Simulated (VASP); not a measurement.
Calculation: PBEsol GGA, VASP's PBE PAW potentials (set 64) (plane waves; VASP).

VASP ran on this input.

### KPOINTS
```
Automatic mesh
0
Gamma
9 9 9
0 0 0
```

### INCAR
```
# general
SYSTEM  = Ni3Al
PREC    = Accurate
ENCUT   = 500
LREAL   = F
LASPH   = T

# electronic loop
EDIFF   = 1E-6
NELM    = 100
ALGO    = Normal
LMAXMIX = 4

# smearing
ISMEAR  = 1
SIGMA   = 0.1

# functional
GGA     = PS

# spin
ISPIN   = 2
MAGMOM  = -0.0 0.2 0.2 0.2

# ions
IBRION  = 2
NSW     = 40
ISIF    = 3
EDIFFG  = -0.02
PSTRESS = 50

# output
LWAVE   = F
LCHARG  = F
LORBIT  = 10
```

POSCAR:
```
Ni3Al
1.0
  3.5185715320   0.0000000000   0.0000000000
  0.0000000000   3.5185715320   0.0000000000
  0.0000000000   0.0000000000   3.5185715320
Al Ni
1 3
Cartesian
  0.0000000000   0.0000000000   0.0000000000
  0.0000000000   1.7592857660   1.7592857660
  1.7592857660   0.0000000000   1.7592857660
  1.7592857660   1.7592857660   0.0000000000
```

POTCAR, in this order: Al Ni (PBE.64 set). Program: vasp_std.

The run wrote:

File OSZICAR:
```
       N       E                     dE             d eps       ncg     rms          rms(c)
DAV:   1     0.186854519522E+03    0.18685E+03   -0.14256E+04  2824   0.204E+03
DAV:   2    -0.182715188101E+02   -0.20513E+03   -0.19803E+03  2808   0.368E+02
DAV:   3    -0.289410264557E+02   -0.10670E+02   -0.98471E+01  2992   0.112E+02
DAV:   4    -0.291894035879E+02   -0.24838E+00   -0.24538E+00  3184   0.158E+01
DAV:   5    -0.291972018414E+02   -0.77983E-02   -0.77969E-02  3428   0.262E+00    0.212E+01
DAV:   6    -0.298808788055E+02   -0.68368E+00   -0.85104E+01  3148   0.151E+02    0.213E+01
DAV:   7    -0.243363582577E+02    0.55445E+01   -0.23121E+01  3088   0.796E+01    0.242E+00
DAV:   8    -0.243127342287E+02    0.23624E-01   -0.51420E-01  3024   0.622E+00    0.148E+00
DAV:   9    -0.242838232425E+02    0.28911E-01   -0.51707E-02  3684   0.323E+00    0.475E-01
DAV:  10    -0.242837303645E+02    0.92878E-04   -0.18663E-03  3160   0.532E-01    0.407E-01
DAV:  11    -0.242858217886E+02   -0.20914E-02   -0.18444E-03  3512   0.712E-01    0.532E-01
DAV:  12    -0.242834307604E+02    0.23910E-02   -0.14211E-03  3352   0.726E-01    0.463E-01
DAV:  13    -0.242817114276E+02    0.17193E-02   -0.30552E-02  3320   0.306E+00    0.416E-01
DAV:  14    -0.242817557079E+02   -0.44280E-04   -0.21887E-03  3188   0.818E-01    0.318E-01
DAV:  15    -0.242809385163E+02    0.81719E-03   -0.70691E-04  3436   0.479E-01    0.166E-01
DAV:  16    -0.242806551276E+02    0.28339E-03   -0.17282E-03  3356   0.730E-01    0.787E-02
DAV:  17    -0.242806921767E+02   -0.37049E-04   -0.17208E-04  3224   0.243E-01    0.422E-02
DAV:  18    -0.242806925294E+02   -0.35269E-06   -0.69557E-06  3116   0.407E-02
   1 F= -.22921257E+02 E0= -.22921271E+02  d E =-.229213E+02  mag=     0.0073
       N       E                     dE             d eps       ncg     rms          rms(c)
DAV:   1    -0.259799317834E+02   -0.16992E+01   -0.18960E+01  2816   0.689E+01    0.121E+01
DAV:   2    -0.261925477175E+02   -0.21262E+00   -0.27185E+01  3160   0.877E+01    0.115E+01
DAV:   3    -0.242434032637E+02    0.19491E+01   -0.80321E+00  3064   0.479E+01    0.160E+00
DAV:   4    -0.242223163120E+02    0.21087E-01   -0.15175E-01  2952   0.363E+00    0.102E+00
DAV:   5    -0.242094901697E+02    0.12826E-01   -0.17147E-02  3780   0.176E+00    0.240E-01
DAV:   6    -0.242093897040E+02    0.10047E-03   -0.13161E-03  2892   0.392E-01    0.814E-02
DAV:   7    -0.242093934922E+02   -0.37882E-05   -0.98944E-05  3448   0.134E-01    0.297E-02
DAV:   8    -0.242093945924E+02   -0.11002E-05   -0.57607E-06  3048   0.302E-02    0.213E-02
DAV:   9    -0.242093969972E+02   -0.24048E-05   -0.17386E-06  1796   0.199E-02    0.232E-02
DAV:  10    -0.242093861581E+02    0.10839E-04   -0.20354E-05  3000   0.863E-02    0.170E-02
DAV:  11    -0.242093821624E+02    0.39957E-05   -0.21939E-05  3188   0.753E-02    0.891E-03
DAV:  12    -0.242093825733E+02   -0.41096E-06   -0.24106E-06  2092   0.260E-02
   2 F= -.22916560E+02 E0= -.22916673E+02  d E =0.469667E-02  mag=     0.0005
       N       E                     dE             d eps       ncg     rms          rms(c)
DAV:   1    -0.247550381352E+02   -0.54566E+00   -0.53095E+00  2816   0.381E+01    0.645E+00
DAV:   2    -0.248830098717E+02   -0.12797E+00   -0.79305E+00  3152   0.454E+01    0.629E+00
DAV:   3    -0.242743252388E+02    0.60868E+00   -0.26555E+00  3144   0.275E+01    0.950E-01
DAV:   4    -0.242671246575E+02    0.72006E-02   -0.46625E-02  2872   0.208E+00    0.398E-01
DAV:   5    -0.242654143618E+02    0.17103E-02   -0.37449E-03  3872   0.823E-01    0.857E-02
DAV:   6    -0.242654264306E+02   -0.12069E-04   -0.28109E-04  3308   0.166E-01    0.349E-02
DAV:   7    -0.242654306270E+02   -0.41964E-05   -0.36641E-05  3160   0.918E-02    0.140E-02
DAV:   8    -0.242654334290E+02   -0.28020E-05   -0.17349E-06  1896   0.207E-02    0.502E-03
DAV:   9    -0.242654334842E+02   -0.55211E-07   -0.37050E-07  1464   0.871E-03
   3 F= -.22937894E+02 E0= -.22937957E+02  d E =-.166371E-01  mag=     0.0021
```

**OUTCAR**
```
------------------------ aborting loop because EDIFF is reached ----------------------------------------
  FORCE on cell =-STRESS in cart. coord.  units (eV):
  Direction    XX          YY          ZZ          XY          YZ          ZX
  --------------------------------------------------------------------------------------
  Total        1.3144742      1.3144742      1.3144742     -0.0000000      0.0000000      0.0000000
  in kB       49.5079211     49.5079211     49.5079211     -0.0000000      0.0000000      0.0000000
  external PRESSURE =      -0.4920789 kB  Pullay stress =      50.0000000 kB
  volume of cell :       42.54
      direct lattice vectors                 reciprocal lattice vectors
     3.490834999  0.000000000 -0.000000000     0.286464413 -0.000000000 -0.000000000
     0.000000000  3.490834999 -0.000000000     0.000000000  0.286464413  0.000000000
     0.000000000 -0.000000000  3.490834999     0.000000000  0.000000000  0.286464413
 POSITION                                       TOTAL-FORCE (eV/Angst)
 -----------------------------------------------------------------------------------
      0.00000      0.00000      0.00000        -0.000000      0.000000      0.000000
      0.00000      1.74542      1.74542         0.000000     -0.000000      0.000000
      1.74542     -0.00000      1.74542        -0.000000     -0.000000      0.000000
      1.74542      1.74542     -0.00000        -0.000000      0.000000      0.000000
 -----------------------------------------------------------------------------------
    total drift:                                0.000000      0.000000      0.000000
  FREE ENERGIE OF THE ION-ELECTRON SYSTEM (eV)
  ---------------------------------------------------
  free  energy   TOTEN  =       -24.2654334842 eV

  energy  without entropy=      -24.2656230822  energy(sigma->0) =      -24.26549668
  enthalpy is  TOTEN    =       -22.9378941849 eV   P V=        1.3275392993

 total charge

# of ion       s       p       d       tot
------------------------------------------
    1        0.413   0.417   0.000   0.829
    2        0.523   0.575   8.414   9.511
    3        0.523   0.575   8.414   9.511
    4        0.523   0.575   8.414   9.511
--------------------------------------------------
tot          1.982   2.140  25.241  29.363

 magnetization (x)

# of ion       s       p       d       tot
------------------------------------------
    1       -0.000  -0.000   0.000  -0.000
    2       -0.000  -0.000   0.002   0.002
    3       -0.000  -0.000   0.002   0.002
    4       -0.000  -0.000   0.002   0.002
--------------------------------------------------
tot         -0.000  -0.000   0.006   0.006

 reached required accuracy - stopping structural energy minimisation
```
(Selected blocks of OUTCAR.)

CONTCAR:
```
Ni3Al
   1.00000000000000
     3.4908349986595022    0.0000000000000000   -0.0000000000000000
     0.0000000000000000    3.4908349986595022   -0.0000000000000000
     0.0000000000000000   -0.0000000000000000    3.4908349986595022
  Al              Ni
     1     3
Direct
     0.0000000000000000    0.0000000000000000    0.0000000000000000
     0.0000000000000000    0.5000000000000000    0.5000000000000000
     0.5000000000000000    0.0000000000000000    0.5000000000000000
     0.5000000000000000    0.5000000000000000    0.0000000000000000
```

Energy and stress use the plane-wave basis of the starting cell.

The compound is Ni3Al in the L1_2 structure. This run relaxes it under an external pressure of 5 GPa. It started from small moments of 0.2 μB on each Ni and ended practically non-magnetic. Ni3Al is a weak ferromagnet at ambient pressure, and this run doesn't rule out a lower ferromagnetic state, which a start from larger moments could find. Symmetry was kept, so distortions that lower it aren't found.
